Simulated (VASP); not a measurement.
Output of a VASP run:

File OSZICAR:
```
...
DAV:   3    -0.699385441319E+01    0.26829E-01   -0.82732E-02   927   0.247E+00    0.843E-01
DAV:   4    -0.698893633755E+01    0.49181E-02   -0.11681E-02   889   0.686E-01    0.303E-01
DAV:   5    -0.698866634312E+01    0.26999E-03   -0.96975E-04  1072   0.338E-01    0.248E-01
DAV:   6    -0.698865130853E+01    0.15035E-04   -0.47221E-04   929   0.225E-01    0.471E-02
DAV:   7    -0.698863761531E+01    0.13693E-04   -0.93762E-05   855   0.129E-01    0.221E-02
DAV:   8    -0.698863800101E+01   -0.38570E-06   -0.55160E-06   958   0.153E-02
   5 F= -.42792346E+01 E0= -.42792346E+01  d E =-.794730E-01
       N       E                     dE             d eps       ncg     rms          rms(c)
DAV:   1    -0.705312191204E+01   -0.64484E-01   -0.10443E+00   839   0.962E+00    0.128E+00
DAV:   2    -0.702708391438E+01    0.26038E-01   -0.68188E-02   873   0.336E+00    0.547E-01
DAV:   3    -0.702258788330E+01    0.44960E-02   -0.79682E-03   924   0.763E-01    0.405E-01
DAV:   4    -0.702143616587E+01    0.11517E-02   -0.16573E-03   860   0.278E-01    0.122E-01
DAV:   5    -0.702137939629E+01    0.56770E-04   -0.24364E-04   946   0.173E-01    0.606E-02
DAV:   6    -0.702137898342E+01    0.41287E-06   -0.56654E-05   853   0.882E-02    0.141E-02
DAV:   7    -0.702137783176E+01    0.11517E-05   -0.46890E-06   743   0.175E-02    0.587E-03
DAV:   8    -0.702137785183E+01   -0.20073E-07   -0.26947E-07   408   0.322E-03
   6 F= -.42808470E+01 E0= -.42808470E+01  d E =-.161240E-02
       N       E                     dE             d eps       ncg     rms          rms(c)
DAV:   1    -0.701560009457E+01    0.57777E-02   -0.71881E-02   848   0.250E+00    0.330E-01
DAV:   2    -0.701379509570E+01    0.18050E-02   -0.47510E-03   874   0.888E-01    0.139E-01
DAV:   3    -0.701348378294E+01    0.31131E-03   -0.57574E-04   923   0.203E-01    0.101E-01
DAV:   4    -0.701341003497E+01    0.73748E-04   -0.10954E-04   853   0.724E-02    0.303E-02
DAV:   5    -0.701340652674E+01    0.35082E-05   -0.15415E-05   974   0.451E-02    0.153E-02
DAV:   6    -0.701340648588E+01    0.40853E-07   -0.35649E-06   647   0.224E-02
   7 F= -.42810763E+01 E0= -.42810763E+01  d E =-.184167E-02
       N       E                     dE             d eps       ncg     rms          rms(c)
DAV:   1    -0.701815449313E+01   -0.47480E-02   -0.61929E-01   842   0.595E+00    0.614E-01
DAV:   2    -0.701077981344E+01    0.73747E-02   -0.13582E-02   869   0.137E+00    0.324E-01
DAV:   3    -0.700822199462E+01    0.25578E-02   -0.28107E-03   961   0.452E-01    0.175E-01
DAV:   4    -0.700774734070E+01    0.47465E-03   -0.81101E-04   891   0.254E-01    0.384E-02
DAV:   5    -0.700774510382E+01    0.22369E-05   -0.60608E-05   938   0.861E-02    0.244E-02
DAV:   6    -0.700774494713E+01    0.15669E-06   -0.30564E-06   884   0.154E-02
   8 F= -.42827663E+01 E0= -.42827663E+01  d E =-.169000E-02
       N       E                     dE             d eps       ncg     rms          rms(c)
DAV:   1    -0.700664443128E+01    0.11007E-02   -0.35027E-02   844   0.142E+00    0.147E-01
DAV:   2    -0.700622543521E+01    0.41900E-03   -0.78826E-04   870   0.334E-01    0.776E-02
DAV:   3    -0.700608276729E+01    0.14267E-03   -0.15511E-04   978   0.105E-01    0.428E-02
DAV:   4    -0.700605456010E+01    0.28207E-04   -0.46491E-05   875   0.609E-02    0.917E-03
DAV:   5    -0.700605443436E+01    0.12574E-06   -0.36345E-06   868   0.211E-02
   9 F= -.42828489E+01 E0= -.42828489E+01  d E =-.177265E-02
```

OUTCAR:
```
------------------------ aborting loop because EDIFF is reached ----------------------------------------
  FORCE on cell =-STRESS in cart. coord.  units (eV):
  Direction    XX          YY          ZZ          XY          YZ          ZX
  --------------------------------------------------------------------------------------
  Total        2.7265501      2.7265509      2.7163350      0.0000000      0.0000000     -0.0000000
  in kB       50.0614099     50.0614237     49.8738523      0.0000000      0.0000000     -0.0000000
  external PRESSURE =      -0.0011047 kB  Pullay stress =      50.0000000 kB
  volume of cell :       87.26
      direct lattice vectors                 reciprocal lattice vectors
     2.008015554 -3.477985442 -0.000000000     0.249002055 -0.143761384 -0.000000000
     2.008015554  3.477985442  0.000000000     0.249002055  0.143761384 -0.000000000
     0.000000000 -0.000000000  6.247354698    -0.000000000 -0.000000000  0.160067748
  FREE ENERGIE OF THE ION-ELECTRON SYSTEM (eV)
  ---------------------------------------------------
  free  energy   TOTEN  =        -7.0060544344 eV

  energy  without entropy=       -7.0060544344  energy(sigma->0) =       -7.00605443
  enthalpy is  TOTEN    =        -4.2828489439 eV   P V=        2.7232054904

 reached required accuracy - stopping structural energy minimisation
```
(Selected blocks of OUTCAR.)

### POSCAR
```
CdI2
1
    2.0872269807    -3.6151834520     0.0000000000
    2.0872269807     3.6151834520     0.0000000000
    0.0000000000     0.0000000000     6.6547505066
Cd I
1 2
Direct
  0.0000000000   0.0000000000   0.0000000000
  0.3333330000   0.6666670000   0.2548658631
  0.6666670000   0.3333330000   0.7451341369
```

Q: Write an INCAR and KPOINTS that could have produced this output.

A: This is not unique; one that fits is the input of the run itself, LDA (Ceperley-Alder, Perdew-Zunger), plane waves, VASP's LDA PAW potentials (set 64).

### KPOINTS
```
K-points
0
Gamma
 6 6 4
0 0 0
```

### INCAR
```
SYSTEM = CdI2
PREC = Accurate; ENCUT = 500; LREAL = .False.
LASPH = .True.
EDIFF = 1E-6; NELM = 100; ALGO = Normal
LMAXMIX = 4
ISMEAR = 0; SIGMA = 0.05
IBRION = 2; NSW = 40; ISIF = 3
EDIFFG = -0.02; PSTRESS = 50
LWAVE = .False.; LCHARG = .False.
```

POTCAR, in this order: Cd I (LDA.64 set). Program: vasp_std.

Energy and stress use the plane-wave basis of the starting cell.

The compound is CdI2 in the 1T layered structure. This run relaxes it under an external pressure of 5 GPa. Symmetry was kept, so distortions that lower it aren't found.
